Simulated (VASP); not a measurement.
OSZICAR of a VASP run on In₃₁P₃₃:

File OSZICAR:
```
...
RMM:  10    -0.268203701018E+03    0.25633E-04   -0.15668E-04   595   0.231E-02    0.214E-02
RMM:  11    -0.268203703883E+03   -0.28646E-05   -0.24644E-05   425   0.915E-03
   3 F= -.26820370E+03 E0= -.26818157E+03  d E =-.465873E+00  mag=     1.0000
       N       E                     dE             d eps       ncg     rms          rms(c)
DAV:   1    -0.268330538899E+03   -0.12684E+00   -0.98825E+00   653   0.480E+00    0.196E+00
RMM:   2    -0.268390831889E+03   -0.60293E-01   -0.77847E-01   644   0.158E+00    0.598E-01
RMM:   3    -0.268403672582E+03   -0.12841E-01   -0.15532E-01   677   0.735E-01    0.393E-01
RMM:   4    -0.268404521400E+03   -0.84882E-03   -0.26989E-02   734   0.312E-01    0.347E-01
RMM:   5    -0.268403287278E+03    0.12341E-02   -0.51404E-03   647   0.137E-01    0.189E-01
RMM:   6    -0.268403139329E+03    0.14795E-03   -0.23183E-03   654   0.860E-02    0.726E-02
RMM:   7    -0.268403209579E+03   -0.70250E-04   -0.75441E-04   695   0.462E-02    0.360E-02
RMM:   8    -0.268403198221E+03    0.11358E-04   -0.14198E-04   621   0.222E-02    0.217E-02
RMM:   9    -0.268403205017E+03   -0.67969E-05   -0.90366E-05   555   0.141E-02
   4 F= -.26840321E+03 E0= -.26838762E+03  d E =-.199501E+00  mag=     1.0000
       N       E                     dE             d eps       ncg     rms          rms(c)
DAV:   1    -0.268344196581E+03    0.59002E-01   -0.18667E+01   660   0.651E+00    0.295E+00
RMM:   2    -0.268471781908E+03   -0.12759E+00   -0.14413E+00   644   0.217E+00    0.761E-01
RMM:   3    -0.268491886383E+03   -0.20104E-01   -0.25589E-01   654   0.994E-01    0.442E-01
RMM:   4    -0.268494734117E+03   -0.28477E-02   -0.52639E-02   726   0.434E-01    0.452E-01
RMM:   5    -0.268493724114E+03    0.10100E-02   -0.76381E-03   648   0.178E-01    0.174E-01
RMM:   6    -0.268493875163E+03   -0.15105E-03   -0.39481E-03   649   0.111E-01    0.798E-02
RMM:   7    -0.268493852272E+03    0.22891E-04   -0.77363E-04   683   0.507E-02    0.405E-02
RMM:   8    -0.268493874415E+03   -0.22143E-04   -0.29312E-04   682   0.248E-02    0.199E-02
RMM:   9    -0.268493872869E+03    0.15463E-05   -0.43670E-05   496   0.114E-02
   5 F= -.26849387E+03 E0= -.26848987E+03  d E =-.290169E+00  mag=     1.0000
       N       E                     dE             d eps       ncg     rms          rms(c)
DAV:   1    -0.268492114295E+03    0.17601E-02   -0.66938E-01   712   0.123E+00    0.501E-01
RMM:   2    -0.268496757950E+03   -0.46437E-02   -0.52906E-02   644   0.411E-01    0.143E-01
RMM:   3    -0.268497424551E+03   -0.66660E-03   -0.89364E-03   654   0.189E-01    0.855E-02
RMM:   4    -0.268497555155E+03   -0.13060E-03   -0.20275E-03   718   0.843E-02    0.907E-02
RMM:   5    -0.268497542301E+03    0.12854E-04   -0.27046E-04   591   0.328E-02    0.523E-02
RMM:   6    -0.268497547230E+03   -0.49292E-05   -0.20303E-04   592   0.228E-02    0.238E-02
RMM:   7    -0.268497542676E+03    0.45542E-05   -0.28392E-05   442   0.108E-02
   6 F= -.26849754E+03 E0= -.26849207E+03  d E =-.293839E+00  mag=     1.0000
       N       E                     dE             d eps       ncg     rms          rms(c)
DAV:   1    -0.268520986623E+03   -0.23439E-01   -0.16819E+00   676   0.228E+00    0.795E-01
RMM:   2    -0.268531423389E+03   -0.10437E-01   -0.12787E-01   644   0.746E-01    0.190E-01
RMM:   3    -0.268533501797E+03   -0.20784E-02   -0.24946E-02   671   0.349E-01    0.166E-01
RMM:   4    -0.268533456654E+03    0.45143E-04   -0.39027E-03   674   0.150E-01    0.111E-01
RMM:   5    -0.268533415064E+03    0.41590E-04   -0.11596E-03   648   0.733E-02    0.345E-02
RMM:   6    -0.268533437381E+03   -0.22317E-04   -0.32245E-04   724   0.358E-02    0.274E-02
RMM:   7    -0.268533442074E+03   -0.46930E-05   -0.61879E-05   539   0.152E-02
   7 F= -.26853344E+03 E0= -.26852944E+03  d E =-.358994E-01  mag=     1.0000
       N       E                     dE             d eps       ncg     rms          rms(c)
DAV:   1    -0.268534633513E+03   -0.11961E-02   -0.31077E-01   728   0.979E-01    0.346E-01
RMM:   2    -0.268536567012E+03   -0.19335E-02   -0.23658E-02   644   0.321E-01    0.830E-02
RMM:   3    -0.268536951109E+03   -0.38410E-03   -0.46178E-03   671   0.151E-01    0.725E-02
RMM:   4    -0.268536952632E+03   -0.15228E-05   -0.75756E-04   687   0.649E-02    0.534E-02
RMM:   5    -0.268536938226E+03    0.14407E-04   -0.23132E-04   646   0.319E-02    0.147E-02
RMM:   6    -0.268536941004E+03   -0.27780E-05   -0.52358E-05   535   0.156E-02
   8 F= -.26853694E+03 E0= -.26853342E+03  d E =-.393983E-01  mag=     1.0000
       N       E                     dE             d eps       ncg     rms          rms(c)
DAV:   1    -0.268548839043E+03   -0.11901E-01   -0.47601E-01   680   0.122E+00    0.407E-01
RMM:   2    -0.268550852012E+03   -0.20130E-02   -0.32721E-02   646   0.378E-01    0.110E-01
RMM:   3    -0.268551444245E+03   -0.59223E-03   -0.80351E-03   713   0.180E-01    0.974E-02
RMM:   4    -0.268551353340E+03    0.90905E-04   -0.85161E-04   650   0.706E-02    0.537E-02
RMM:   5    -0.268551361961E+03   -0.86220E-05   -0.54005E-04   648   0.435E-02    0.221E-02
RMM:   6    -0.268551356178E+03    0.57836E-05   -0.83918E-05   627   0.205E-02
   9 F= -.26855136E+03 E0= -.26854749E+03  d E =-.144152E-01  mag=     1.0000
       N       E                     dE             d eps       ncg     rms          rms(c)
DAV:   1    -0.268553182426E+03   -0.18205E-02   -0.28499E-01   752   0.947E-01    0.319E-01
RMM:   2    -0.268554448996E+03   -0.12666E-02   -0.20283E-02   645   0.296E-01    0.863E-02
RMM:   3    -0.268554835718E+03   -0.38672E-03   -0.50163E-03   714   0.142E-01    0.771E-02
RMM:   4    -0.268554782833E+03    0.52885E-04   -0.52668E-04   651   0.555E-02    0.436E-02
RMM:   5    -0.268554789021E+03   -0.61886E-05   -0.34125E-04   648   0.345E-02    0.177E-02
RMM:   6    -0.268554785640E+03    0.33811E-05   -0.52781E-05   569   0.163E-02
  10 F= -.26855479E+03 E0= -.26855059E+03  d E =-.178446E-01  mag=     1.0000
       N       E                     dE             d eps       ncg     rms          rms(c)
DAV:   1    -0.268557776678E+03   -0.29877E-02   -0.58134E-01   680   0.131E+00    0.413E-01
RMM:   2    -0.268560919320E+03   -0.31426E-02   -0.37794E-02   644   0.403E-01    0.905E-02
RMM:   3    -0.268561664459E+03   -0.74514E-03   -0.78952E-03   682   0.191E-01    0.101E-01
RMM:   4    -0.268561659559E+03    0.48999E-05   -0.10350E-03   670   0.791E-02    0.714E-02
RMM:   5    -0.268561643488E+03    0.16071E-04   -0.71852E-04   646   0.475E-02    0.256E-02
RMM:   6    -0.268561634394E+03    0.90948E-05   -0.90178E-05   620   0.224E-02
  11 F= -.26856163E+03 E0= -.26855752E+03  d E =-.684875E-02  mag=     1.0000
       N       E                     dE             d eps       ncg     rms          rms(c)
DAV:   1    -0.268561583207E+03    0.60282E-04   -0.68202E-02   744   0.448E-01    0.145E-01
RMM:   2    -0.268561961604E+03   -0.37840E-03   -0.46886E-03   644   0.141E-01    0.336E-02
RMM:   3    -0.268562069208E+03   -0.10760E-03   -0.10856E-03   694   0.685E-02    0.386E-02
RMM:   4    -0.268562070354E+03   -0.11460E-05   -0.13275E-04   644   0.278E-02    0.298E-02
RMM:   5    -0.268562068847E+03    0.15070E-05   -0.12657E-04   628   0.187E-02    0.111E-02
RMM:   6    -0.268562067795E+03    0.10521E-05   -0.15776E-05   398   0.893E-03
  12 F= -.26856207E+03 E0= -.26855797E+03  d E =-.728215E-02  mag=     1.0000
       N       E                     dE             d eps       ncg     rms          rms(c)
DAV:   1    -0.268563609645E+03   -0.15408E-02   -0.20084E-01   696   0.790E-01    0.238E-01
RMM:   2    -0.268564646983E+03   -0.10373E-02   -0.13001E-02   644   0.244E-01    0.574E-02
RMM:   3    -0.268564926504E+03   -0.27952E-03   -0.29297E-03   691   0.117E-01    0.642E-02
RMM:   4    -0.268564923887E+03    0.26169E-05   -0.35642E-04   661   0.470E-02    0.464E-02
RMM:   5    -0.268564915010E+03    0.88769E-05   -0.25361E-04   643   0.290E-02    0.140E-02
RMM:   6    -0.268564917077E+03   -0.20674E-05   -0.38674E-05   482   0.139E-02
  13 F= -.26856492E+03 E0= -.26856140E+03  d E =-.284928E-02  mag=     1.0000
       N       E                     dE             d eps       ncg     rms          rms(c)
DAV:   1    -0.268564995115E+03   -0.80105E-04   -0.16296E-02   744   0.226E-01    0.731E-02
RMM:   2    -0.268565081630E+03   -0.86515E-04   -0.11710E-03   644   0.718E-02    0.183E-02
RMM:   3    -0.268565112104E+03   -0.30474E-04   -0.30416E-04   708   0.355E-02    0.198E-02
RMM:   4    -0.268565111771E+03    0.33239E-06   -0.31893E-05   458   0.139E-02
  14 F= -.26856511E+03 E0= -.26856175E+03  d E =-.304398E-02  mag=     1.0000
       N       E                     dE             d eps       ncg     rms          rms(c)
DAV:   1    -0.268565354104E+03   -0.24200E-03   -0.87139E-02   688   0.521E-01    0.187E-01
RMM:   2    -0.268565866857E+03   -0.51275E-03   -0.63777E-03   644   0.168E-01    0.433E-02
RMM:   3    -0.268565974530E+03   -0.10767E-03   -0.12420E-03   669   0.792E-02    0.374E-02
RMM:   4    -0.268565974540E+03   -0.10778E-07   -0.19357E-04   673   0.342E-02    0.269E-02
RMM:   5    -0.268565971710E+03    0.28303E-05   -0.75917E-05   630   0.178E-02
  15 F= -.26856597E+03 E0= -.26856278E+03  d E =-.859939E-03  mag=     1.0000
       N       E                     dE             d eps       ncg     rms          rms(c)
DAV:   1    -0.268565992476E+03   -0.17936E-04   -0.21068E-03   744   0.809E-02    0.289E-02
RMM:   2    -0.268566002712E+03   -0.10236E-04   -0.13304E-04   642   0.247E-02    0.700E-03
RMM:   3    -0.268566003923E+03   -0.12107E-05   -0.21461E-05   381   0.109E-02    0.437E-03
RMM:   4    -0.268566003871E+03    0.51950E-07   -0.31942E-06   365   0.432E-03
  16 F= -.26856600E+03 E0= -.26856279E+03  d E =-.892100E-03  mag=     1.0000
```

Problem. Which electronic solver shows in the log?

Solution. It is blocked Davidson (DAV) and then RMM-DIIS (RMM): each ionic step shown in full opens with a Davidson step and goes on with RMM-DIIS. The INCAR had ALGO = Fast.

Problem. How was spin treated?

Solution. Collinear spin (ISPIN = 2): the summary line carries one mag value, 1.00 μB in the cell.

Problem. Can the final energy be trusted as converged?

Solution. The calculation finished and met its thresholds. It stopped with EDIFF = 1E-5, NELM = 100, NSW = 60 and EDIFFG = -0.03 after 16 ionic steps (PBE GGA, plane waves, VASP's PBE PAW potentials (set 64)). The cell is charged, with a uniform compensating background. The supercell is sampled at Γ alone, which is coarse: total energies, pressure and levels can be off, energies of defects by several tenths of an eV.

The cell is a supercell with a defect, built from InP (zinc blende): P_In, charge +1. The total moment is imposed (NUPDOWN), so this need not be the lowest spin state.
